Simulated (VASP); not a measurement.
# How PAW data sets and smearing change a VASP run on TiPt3, part 2 of 3

A convergence test on TiPt3: the PAW data sets and smearing. The series runs use LDA. The start is a cell from a database of measured crystal structures.

VASP 6.6.1, plane waves and PAW; the level of theory is named at each step.

Still holding for the runs below: The k-mesh is coarse for a metal.

So far. Step 6 (PAW data sets: semicore 64: Ti sv Pt pv): With 60 valence electrons the pressure is -5.41 GPa, -1.40 GPa from the first of the series, after 17 cycles in 6.8 s. Step 7 (PAW data sets: GW 64: Ti sv GW Pt sv GW): With 66 valence electrons the pressure is -6.50 GPa, -2.49 GPa from the first of the series, after 14 cycles in 8.6 s.

The database entry behind the starting cell is an old determination (1943), so it need not match the best structure at ambient conditions.

### 9. Smearing: ISMEAR = 0, SIGMA = 0.01

This step: LDA; plane waves and PAW (Ti_sv, Pt) (VASP 6.6.1).

Smearing steadies the sum over the Fermi surface at the price of an entropy term.

Contents of INCAR:

```
SYSTEM = TiPt3
PREC = Accurate
ENCUT = 400
EDIFF = 1E-06
NELM = 100
ISMEAR = 0
SIGMA = 0.01
LREAL = .FALSE.
ALGO = Normal
GGA = CA
NBANDS = 27
LASPH = .TRUE.
LORBIT = 11
LWAVE = .FALSE.
LCHARG = .FALSE.
KPAR = 4
ISIF = 2
```

Contents of POSCAR:

```
TiPt3
1.0
    3.8970000000      0.0000000000      0.0000000000
    0.0000000000      3.8970000000      0.0000000000
    0.0000000000      0.0000000000      3.8970000000
Ti Pt
1 3
Direct
    0.0000000000      0.0000000000      0.0000000000
    0.0000000000      0.5000000000      0.5000000000
    0.5000000000      0.0000000000      0.5000000000
    0.5000000000      0.5000000000      0.0000000000
```

Contents of KPOINTS:

```
Automatic mesh
0
Gamma
6 6 6
0 0 0
```

The projector-augmented-wave data sets are Ti_sv and Pt (PBE family, release 64).

The run is started by

```bash
$ mpirun -np 4 vasp_std
```

The program printed:

```text
[... set-up lines as in an earlier step ...]
 entering main loop
       N       E                     dE             d eps       ncg     rms          rms(c)
DAV:   1     0.326489215901E+03    0.32649E+03   -0.17793E+04  1080   0.138E+03
DAV:   2    -0.101680046567E+02   -0.33666E+03   -0.32355E+03  1136   0.380E+02
DAV:   3    -0.374271177836E+02   -0.27259E+02   -0.25834E+02  1451   0.980E+01
DAV:   4    -0.383753393374E+02   -0.94822E+00   -0.94445E+00  1380   0.184E+01
DAV:   5    -0.383992690827E+02   -0.23930E-01   -0.23924E-01  1392   0.278E+00    0.243E+01
DAV:   6    -0.358030305421E+02    0.25962E+01   -0.13929E+01  1362   0.306E+01    0.126E+01
DAV:   7    -0.359571344663E+02   -0.15410E+00   -0.21232E+01  1511   0.301E+01    0.103E+01
DAV:   8    -0.348957105180E+02    0.10614E+01   -0.13246E+00  1343   0.104E+01    0.455E+00
DAV:   9    -0.348747093948E+02    0.21001E-01   -0.25995E+00  1567   0.899E+00    0.416E+00
DAV:  10    -0.347173609247E+02    0.15735E+00   -0.67896E-01  1438   0.581E+00    0.296E-01
DAV:  11    -0.347191664426E+02   -0.18055E-02   -0.85810E-03  1302   0.698E-01    0.582E-01
DAV:  12    -0.347177692307E+02    0.13972E-02   -0.11474E-02  1484   0.596E-01    0.184E-01
DAV:  13    -0.347176056567E+02    0.16357E-03   -0.48894E-04  1344   0.162E-01    0.811E-02
DAV:  14    -0.347176619059E+02   -0.56249E-04   -0.20604E-04  1343   0.118E-01    0.945E-02
DAV:  15    -0.347176061454E+02    0.55760E-04   -0.52752E-05  1458   0.491E-02    0.643E-02
DAV:  16    -0.347175705057E+02    0.35640E-04   -0.58085E-05  1554   0.467E-02    0.323E-02
DAV:  17    -0.347175604506E+02    0.10055E-04   -0.23371E-05  1498   0.301E-02    0.148E-02
DAV:  18    -0.347175586178E+02    0.18328E-05   -0.69689E-06  1157   0.145E-02    0.305E-03
DAV:  19    -0.347175585962E+02    0.21599E-07   -0.58537E-07   594   0.625E-03
   1 F= -.34717559E+02 E0= -.34717337E+02  d E =-.443934E-03
```

It took 6 s on 4 MPI ranks of Intel Xeon 6975P-C (Granite Rapids), shared host; peak memory 0.57 GiB.

Parts of OUTCAR (step 9):

```text
   NELECT =      42.0000    total number of electrons

 E-fermi :  11.6323

 k-point     1 :       0.0000    0.0000    0.0000
  band No.  band energies     occupation
    ...
     16       9.8933      2.00000
     17      11.0679      2.00000
     18      11.6284      1.41716
     19      11.6284      1.41714
     20      11.6284      1.41714
     21      12.9307      0.00000
     22      12.9307      0.00000
     23      13.1638      0.00000
     24      13.1638      0.00000
     25      13.1638      0.00000
    ...

  Total       -1.3442143     -1.3442143     -1.3442143      0.0000000      0.0000000     -0.0000000
  in kB      -36.3904889    -36.3904889    -36.3904889      0.0000000      0.0000000     -0.0000000
  external PRESSURE =     -36.3904889 kB  Pullay stress =       0.0000000 kB

  FREE ENERGIE OF THE ION-ELECTRON SYSTEM (eV)
  ---------------------------------------------------
  free  energy   TOTEN  =       -34.7175585962 eV

  energy  without entropy=      -34.7171146618  energy(sigma->0) =      -34.71733663

[... 9 parts as in an earlier step ...]

[... 9 further parts left out ...]
```

Numbers from this step:

* SCF cycles: 19
* electrons: 42
* bands: 27
* free energy (TOTEN): -34.72 eV
* energy at zero smearing: -34.72 eV
* Fermi energy: 11.63 eV
* pressure: -3.639 GPa

The series starts at -8.6793 eV an atom and -3.64 GPa, after 19 cycles in 6 s. The entropy term T·S comes to 0.11 meV an atom in size.

### 10. Smearing: ISMEAR = 0, SIGMA = 0.05

Edit INCAR of step 9 so:

```diff
@@ -6,3 +6,3 @@
 ISMEAR = 0
-SIGMA = 0.01
+SIGMA = 0.05
 LREAL = .FALSE.
```

POSCAR is that of step 9.

KPOINTS is that of step 9.

The run is started by

```bash
$ mpirun -np 4 vasp_std
```

The program printed:

```text
[... set-up lines as in an earlier step ...]
 entering main loop
       N       E                     dE             d eps       ncg     rms          rms(c)
DAV:   1     0.326486862700E+03    0.32649E+03   -0.17793E+04  1080   0.138E+03
DAV:   2    -0.101686777013E+02   -0.33666E+03   -0.32358E+03  1136   0.380E+02
DAV:   3    -0.374275571836E+02   -0.27259E+02   -0.25834E+02  1451   0.980E+01
DAV:   4    -0.383758632514E+02   -0.94831E+00   -0.94450E+00  1380   0.184E+01
[...]
DAV:  15    -0.347196801762E+02    0.26590E-04   -0.37200E-05  1412   0.487E-02    0.296E-02
DAV:  16    -0.347196719310E+02    0.82453E-05   -0.26874E-05  1536   0.331E-02    0.441E-03
DAV:  17    -0.347196719503E+02   -0.19311E-07   -0.17271E-06   963   0.903E-03
   1 F= -.34719672E+02 E0= -.34718118E+02  d E =-.310866E-02
```

Elapsed: 5.6 s, on 4 MPI ranks; peak memory 0.58 GiB.

From OUTCAR (step 10):

```text
  Total       -1.3569741     -1.3569741     -1.3569741     -0.0000000      0.0000000     -0.0000000
  in kB      -36.7359204    -36.7359204    -36.7359204     -0.0000000      0.0000000     -0.0000000
  external PRESSURE =     -36.7359204 kB  Pullay stress =       0.0000000 kB

  FREE ENERGIE OF THE ION-ELECTRON SYSTEM (eV)
  ---------------------------------------------------
  free  energy   TOTEN  =       -34.7196719503 eV

  energy  without entropy=      -34.7165632880  energy(sigma->0) =      -34.71811762

[... 3 parts as in an earlier step ...]

[... 1 further part left out ...]
[key lines of the parts left out:]
E-fermi :  11.6292
```

Against the run before the energy at zero width moves by -0.20 meV an atom and the pressure by -0.03 GPa, after 17 cycles in 5.6 s. The entropy term T·S comes to 0.78 meV an atom in size.

### 11. Smearing: ISMEAR = 0, SIGMA = 0.1

Edit INCAR of step 10 so:

```diff
@@ -6,3 +6,3 @@
 ISMEAR = 0
-SIGMA = 0.05
+SIGMA = 0.1
 LREAL = .FALSE.
```

POSCAR is that of step 10.

KPOINTS is that of step 10.

The run is started by

```bash
$ mpirun -np 4 vasp_std
```

The program printed:

```text
[... set-up lines as in an earlier step ...]
 entering main loop
       N       E                     dE             d eps       ncg     rms          rms(c)
DAV:   1     0.326481897715E+03    0.32648E+03   -0.17793E+04  1080   0.138E+03
DAV:   2    -0.101721704594E+02   -0.33665E+03   -0.32361E+03  1136   0.380E+02
DAV:   3    -0.374282523413E+02   -0.27256E+02   -0.25831E+02  1451   0.980E+01
DAV:   4    -0.383765831655E+02   -0.94833E+00   -0.94450E+00  1380   0.184E+01
[...]
DAV:  15    -0.347233144248E+02    0.52746E-05   -0.94744E-06  1298   0.289E-02    0.165E-02
DAV:  16    -0.347233118506E+02    0.25742E-05   -0.86052E-06  1230   0.195E-02    0.237E-03
DAV:  17    -0.347233119711E+02   -0.12045E-06   -0.13594E-06   812   0.715E-03
   1 F= -.34723312E+02 E0= -.34718952E+02  d E =-.871957E-02
```

Wall time 5.6 s (4 MPI ranks); peak memory 0.58 GiB.

From OUTCAR (step 11):

```text
  Total       -1.3723536     -1.3723536     -1.3723536      0.0000000     -0.0000000      0.0000000
  in kB      -37.1522737    -37.1522737    -37.1522737      0.0000000     -0.0000000      0.0000000
  external PRESSURE =     -37.1522737 kB  Pullay stress =       0.0000000 kB

  FREE ENERGIE OF THE ION-ELECTRON SYSTEM (eV)
  ---------------------------------------------------
  free  energy   TOTEN  =       -34.7233119711 eV

  energy  without entropy=      -34.7145923971  energy(sigma->0) =      -34.71895218

[... 3 parts as in an earlier step ...]

[... 1 further part left out ...]
[key lines of the parts left out:]
E-fermi :  11.6145
```

Against the run before the energy at zero width moves by -0.21 meV an atom and the pressure by -0.04 GPa, after 17 cycles in 5.6 s. The entropy term T·S comes to 2.18 meV an atom in size.

### 12. Smearing: ISMEAR = 0, SIGMA = 0.2

Edit INCAR of step 11 so:

```diff
@@ -6,3 +6,3 @@
 ISMEAR = 0
-SIGMA = 0.1
+SIGMA = 0.2
 LREAL = .FALSE.
```

POSCAR is that of step 11.

KPOINTS is that of step 11.

The run is started by

```bash
$ mpirun -np 4 vasp_std
```

The program printed:

```text
[... set-up lines as in an earlier step ...]
 entering main loop
       N       E                     dE             d eps       ncg     rms          rms(c)
DAV:   1     0.326467311722E+03    0.32647E+03   -0.17793E+04  1080   0.138E+03
DAV:   2    -0.101869413240E+02   -0.33665E+03   -0.32364E+03  1136   0.380E+02
DAV:   3    -0.374321980820E+02   -0.27245E+02   -0.25810E+02  1451   0.980E+01
DAV:   4    -0.383808839102E+02   -0.94869E+00   -0.94452E+00  1380   0.184E+01
[...]
DAV:  14    -0.347358732212E+02    0.17000E-04   -0.12668E-04  1387   0.892E-02    0.119E-02
DAV:  15    -0.347358712948E+02    0.19264E-05   -0.68310E-06  1312   0.246E-02    0.370E-03
DAV:  16    -0.347358712320E+02    0.62830E-07   -0.54942E-07   682   0.520E-03
   1 F= -.34735871E+02 E0= -.34719070E+02  d E =-.336021E-01
```

Run time: 5.4 s. Hardware: 4 MPI ranks; peak memory 0.54 GiB.

Parts of OUTCAR (step 12):

```text
  Total       -1.3781783     -1.3781783     -1.3781783      0.0000000      0.0000000     -0.0000000
  in kB      -37.3099596    -37.3099596    -37.3099596      0.0000000      0.0000000     -0.0000000
  external PRESSURE =     -37.3099596 kB  Pullay stress =       0.0000000 kB

  FREE ENERGIE OF THE ION-ELECTRON SYSTEM (eV)
  ---------------------------------------------------
  free  energy   TOTEN  =       -34.7358712320 eV

  energy  without entropy=      -34.7022690890  energy(sigma->0) =      -34.71907016

[... 3 parts as in an earlier step ...]

[... 1 further part left out ...]
[key lines of the parts left out:]
E-fermi :  11.5657
```

Against the run before the energy at zero width moves by -0.03 meV an atom and the pressure by -0.02 GPa, after 16 cycles in 5.4 s. The entropy term T·S comes to 8.40 meV an atom in size.

### 13. Smearing: ISMEAR = 0, SIGMA = 0.5

Edit INCAR of step 12 so:

```diff
@@ -6,3 +6,3 @@
 ISMEAR = 0
-SIGMA = 0.2
+SIGMA = 0.5
 LREAL = .FALSE.
```

POSCAR is that of step 12.

KPOINTS is that of step 12.

The run is started by

```bash
$ mpirun -np 4 vasp_std
```

The program printed:

```text
[... set-up lines as in an earlier step ...]
 entering main loop
       N       E                     dE             d eps       ncg     rms          rms(c)
DAV:   1     0.326367513701E+03    0.32637E+03   -0.17793E+04  1080   0.138E+03
DAV:   2    -0.102979469427E+02   -0.33667E+03   -0.32366E+03  1136   0.380E+02
DAV:   3    -0.374725818715E+02   -0.27175E+02   -0.25656E+02  1451   0.979E+01
DAV:   4    -0.384229442272E+02   -0.95036E+00   -0.94555E+00  1380   0.184E+01
[...]
DAV:  14    -0.348416344215E+02    0.17485E-04   -0.96082E-05  1407   0.791E-02    0.894E-03
DAV:  15    -0.348416332883E+02    0.11333E-05   -0.61255E-06  1309   0.234E-02    0.179E-03
DAV:  16    -0.348416333205E+02   -0.32206E-07   -0.32885E-07   645   0.494E-03
   1 F= -.34841633E+02 E0= -.34699031E+02  d E =-.285205E+00
```

Elapsed: 5.6 s, on 4 MPI ranks; peak memory 0.56 GiB; 16 s of CPU time.

Parts of OUTCAR (step 13):

```text
  Total       -1.2936718     -1.2936718     -1.2936718      0.0000000      0.0000000     -0.0000000
  in kB      -35.0222038    -35.0222038    -35.0222038      0.0000000      0.0000000     -0.0000000
  external PRESSURE =     -35.0222038 kB  Pullay stress =       0.0000000 kB

 POSITION                                       TOTAL-FORCE (eV/Angst)
 -----------------------------------------------------------------------------------
      0.00000      0.00000      0.00000         0.000000      0.000000      0.000000
      0.00000      1.94850      1.94850         0.000000      0.000000      0.000000
      1.94850      0.00000      1.94850         0.000000      0.000000      0.000000
      1.94850      1.94850      0.00000         0.000000      0.000000      0.000000
 -----------------------------------------------------------------------------------
    total drift:                               -0.000000      0.000000      0.000000

  FREE ENERGIE OF THE ION-ELECTRON SYSTEM (eV)
  ---------------------------------------------------
  free  energy   TOTEN  =       -34.8416333205 eV

  energy  without entropy=      -34.5564284569  energy(sigma->0) =      -34.69903089

[... 2 parts as in an earlier step ...]

[... 1 further part left out ...]
[key lines of the parts left out:]
E-fermi :  11.4546
```

Against the run before the energy at zero width moves by +5.01 meV an atom and the pressure by +0.23 GPa, after 16 cycles in 5.6 s. The entropy term T·S comes to 71.30 meV an atom in size.

### 14. Smearing: ISMEAR = 2, SIGMA = 0.01

Edit INCAR of step 13 so:

```diff
@@ -5,4 +5,4 @@
 NELM = 100
-ISMEAR = 0
-SIGMA = 0.5
+ISMEAR = 2
+SIGMA = 0.01
 LREAL = .FALSE.
```

POSCAR is that of step 13.

KPOINTS is that of step 13.

The run is started by

```bash
$ mpirun -np 4 vasp_std
```

The program printed:

```text
[... set-up lines as in an earlier step ...]
 entering main loop
       N       E                     dE             d eps       ncg     rms          rms(c)
DAV:   1     0.326489417832E+03    0.32649E+03   -0.17793E+04  1080   0.138E+03
DAV:   2    -0.101679219280E+02   -0.33666E+03   -0.32355E+03  1136   0.380E+02
DAV:   3    -0.374270420463E+02   -0.27259E+02   -0.25831E+02  1451   0.980E+01
DAV:   4    -0.383752271025E+02   -0.94819E+00   -0.94445E+00  1380   0.184E+01
[...]
DAV:  17    -0.347172848476E+02    0.18518E-04   -0.36804E-05  1588   0.381E-02    0.224E-02
DAV:  18    -0.347172806844E+02    0.41632E-05   -0.11764E-05  1312   0.187E-02    0.683E-03
DAV:  19    -0.347172804125E+02    0.27195E-06   -0.11388E-06   600   0.588E-03
   1 F= -.34717280E+02 E0= -.34717242E+02  d E =-.151892E-03
```

Elapsed: 6 s, on 4 MPI ranks; peak memory 0.57 GiB; 17 s of CPU time.

From OUTCAR (step 14):

```text
  Total       -1.3420923     -1.3420923     -1.3420923      0.0000000      0.0000000      0.0000000
  in kB      -36.3330413    -36.3330413    -36.3330413      0.0000000      0.0000000      0.0000000
  external PRESSURE =     -36.3330413 kB  Pullay stress =       0.0000000 kB

  FREE ENERGIE OF THE ION-ELECTRON SYSTEM (eV)
  ---------------------------------------------------
  free  energy   TOTEN  =       -34.7172804125 eV

  energy  without entropy=      -34.7171285202  energy(sigma->0) =      -34.71724244

[... 3 parts as in an earlier step ...]

[... 1 further part left out ...]
[key lines of the parts left out:]
E-fermi :  11.6313
```

Against the first of the series the energy at zero width moves by +0.02 meV an atom and the pressure by +0.01 GPa, after 19 cycles in 6 s. The entropy term T·S comes to 0.04 meV an atom in size.

### 15. Smearing: ISMEAR = 2, SIGMA = 0.05

Edit INCAR of step 14 so:

```diff
@@ -6,3 +6,3 @@
 ISMEAR = 2
-SIGMA = 0.01
+SIGMA = 0.05
 LREAL = .FALSE.
```

POSCAR is that of step 14.

KPOINTS is that of step 14.

The run is started by

```bash
$ mpirun -np 4 vasp_std
```

The program printed:

```text
[... set-up lines as in an earlier step ...]
 entering main loop
       N       E                     dE             d eps       ncg     rms          rms(c)
DAV:   1     0.326489101656E+03    0.32649E+03   -0.17793E+04  1080   0.138E+03
DAV:   2    -0.101678636330E+02   -0.33666E+03   -0.32355E+03  1136   0.380E+02
DAV:   3    -0.374270833568E+02   -0.27259E+02   -0.25838E+02  1451   0.980E+01
DAV:   4    -0.383752388609E+02   -0.94816E+00   -0.94431E+00  1380   0.184E+01
[...]
DAV:  16    -0.347178041597E+02    0.30992E-04   -0.68238E-05  1614   0.498E-02    0.178E-02
DAV:  17    -0.347178018663E+02    0.22933E-05   -0.60431E-06  1187   0.164E-02    0.798E-03
DAV:  18    -0.347178018033E+02    0.63045E-07   -0.36460E-06  1029   0.103E-02
   1 F= -.34717802E+02 E0= -.34717593E+02  d E =-.834275E-03
```

Elapsed: 6 s, on 4 MPI ranks; peak memory 0.58 GiB; 17 s of CPU time.

From OUTCAR (step 15):

```text
  Total       -1.3425489     -1.3425489     -1.3425489      0.0000000     -0.0000000      0.0000000
  in kB      -36.3454025    -36.3454025    -36.3454025      0.0000000     -0.0000000      0.0000000
  external PRESSURE =     -36.3454025 kB  Pullay stress =       0.0000000 kB

  FREE ENERGIE OF THE ION-ELECTRON SYSTEM (eV)
  ---------------------------------------------------
  free  energy   TOTEN  =       -34.7178018033 eV

  energy  without entropy=      -34.7169675287  energy(sigma->0) =      -34.71759323

[... 3 parts as in an earlier step ...]

[... 1 further part left out ...]
[key lines of the parts left out:]
E-fermi :  11.6355
```

Against the run before the energy at zero width moves by -0.09 meV an atom while the pressure stays within 0.01 GPa, after 18 cycles in 6 s. The entropy term T·S comes to 0.21 meV an atom in size.

### 16. Smearing: ISMEAR = 2, SIGMA = 0.1

Edit INCAR of step 15 so:

```diff
@@ -6,3 +6,3 @@
 ISMEAR = 2
-SIGMA = 0.05
+SIGMA = 0.1
 LREAL = .FALSE.
```

POSCAR is that of step 15.

KPOINTS is that of step 15.

The run is started by

```bash
$ mpirun -np 4 vasp_std
```

The program printed:

```text
[... set-up lines as in an earlier step ...]
 entering main loop
       N       E                     dE             d eps       ncg     rms          rms(c)
DAV:   1     0.326488424081E+03    0.32649E+03   -0.17793E+04  1080   0.138E+03
DAV:   2    -0.101671454508E+02   -0.33666E+03   -0.32359E+03  1136   0.380E+02
DAV:   3    -0.374270452855E+02   -0.27260E+02   -0.25839E+02  1451   0.980E+01
DAV:   4    -0.383752962136E+02   -0.94825E+00   -0.94439E+00  1380   0.184E+01
[...]
DAV:  15    -0.347188018309E+02    0.58293E-05   -0.90847E-06  1311   0.270E-02    0.233E-02
DAV:  16    -0.347187965299E+02    0.53011E-05   -0.23076E-05  1455   0.328E-02    0.354E-03
DAV:  17    -0.347187969284E+02   -0.39853E-06   -0.23224E-06  1007   0.996E-03
   1 F= -.34718797E+02 E0= -.34718591E+02  d E =-.824802E-03
```

Run time: 5.6 s. Hardware: 4 MPI ranks; peak memory 0.58 GiB.

OUTCAR, selected parts (step 16):

```text
  Total       -1.3517932     -1.3517932     -1.3517932      0.0000000     -0.0000000      0.0000000
  in kB      -36.5956642    -36.5956642    -36.5956642      0.0000000     -0.0000000      0.0000000
  external PRESSURE =     -36.5956642 kB  Pullay stress =       0.0000000 kB

  FREE ENERGIE OF THE ION-ELECTRON SYSTEM (eV)
  ---------------------------------------------------
  free  energy   TOTEN  =       -34.7187969284 eV

  energy  without entropy=      -34.7179721262  energy(sigma->0) =      -34.71859073

[... 3 parts as in an earlier step ...]

[... 1 further part left out ...]
[key lines of the parts left out:]
E-fermi :  11.6339
```

Against the run before the energy at zero width moves by -0.25 meV an atom and the pressure by -0.03 GPa, after 17 cycles in 5.6 s. The entropy term T·S comes to 0.21 meV an atom in size.

### 17. Smearing: ISMEAR = 2, SIGMA = 0.2

Edit INCAR of step 16 so:

```diff
@@ -6,3 +6,3 @@
 ISMEAR = 2
-SIGMA = 0.1
+SIGMA = 0.2
 LREAL = .FALSE.
```

POSCAR is that of step 16.

KPOINTS is that of step 16.

The run is started by

```bash
$ mpirun -np 4 vasp_std
```

The program printed:

```text
[... set-up lines as in an earlier step ...]
 entering main loop
       N       E                     dE             d eps       ncg     rms          rms(c)
DAV:   1     0.326486559320E+03    0.32649E+03   -0.17793E+04  1080   0.138E+03
DAV:   2    -0.101676167648E+02   -0.33665E+03   -0.32360E+03  1136   0.380E+02
DAV:   3    -0.374266929998E+02   -0.27259E+02   -0.25837E+02  1451   0.980E+01
DAV:   4    -0.383747777205E+02   -0.94808E+00   -0.94431E+00  1380   0.184E+01
[...]
DAV:  15    -0.347167194377E+02    0.89175E-05   -0.12548E-05  1330   0.323E-02    0.211E-02
DAV:  16    -0.347167153474E+02    0.40903E-05   -0.15051E-05  1328   0.248E-02    0.185E-03
DAV:  17    -0.347167155124E+02   -0.16501E-06   -0.10385E-06   633   0.629E-03
   1 F= -.34716716E+02 E0= -.34718164E+02  d E =0.579527E-02
```

Wall time 5.4 s (4 MPI ranks); peak memory 0.55 GiB; 16 s of CPU time.

From OUTCAR (step 17):

```text
  Total       -1.3601919     -1.3601919     -1.3601919      0.0000000      0.0000000     -0.0000000
  in kB      -36.8230325    -36.8230325    -36.8230325      0.0000000      0.0000000     -0.0000000
  external PRESSURE =     -36.8230325 kB  Pullay stress =       0.0000000 kB

  FREE ENERGIE OF THE ION-ELECTRON SYSTEM (eV)
  ---------------------------------------------------
  free  energy   TOTEN  =       -34.7167155124 eV

  energy  without entropy=      -34.7225107807  energy(sigma->0) =      -34.71816433

[... 3 parts as in an earlier step ...]

[... 1 further part left out ...]
[key lines of the parts left out:]
E-fermi :  11.6404
```

Against the run before the energy at zero width moves by +0.11 meV an atom and the pressure by -0.02 GPa, after 17 cycles in 5.4 s. The entropy term T·S comes to 1.45 meV an atom in size.

(Part 2 of 3 ends here.)

[Lines on the potential files, build, host, timing and source positions are cut from VASP's logs without a mark.]

[Logs are printed without paths, hosts, clocks, repeated set-up lines and the standing remarks that a program may print on its own settings, such as how far it seeks lower states.]

[Hosts, paths, dates, database ids (printed as entryN), source tags and the programs' standing remarks are cut or masked in the printed files.]

[A measured line is paired with the nearest computed mode of its activity, which favours agreement.]

[In band tables of VASP the shares of atoms and orbitals are scaled to a sum of 1 inside the atoms' spheres.]
